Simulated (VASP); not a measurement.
Calculation: PBEsol GGA, VASP's PBE PAW potentials (set 64) (plane waves; VASP 6.6.1). Each cell was relaxed at this level.

### Question
Which of these has an unstable (imaginary) mode at Γ?
A) SrAlSi, P-6m2 (187)
B) BaTiO3, P4mm (99)
C) ZrAl3, Pm-3m (221)

### Answer
B, BaTiO3, P4mm (99). Its optical Γ-point modes are 114i (×2), 169, 175 (×2), 288, 294 (×2), 332, 465 (×2), 527 cm⁻¹.
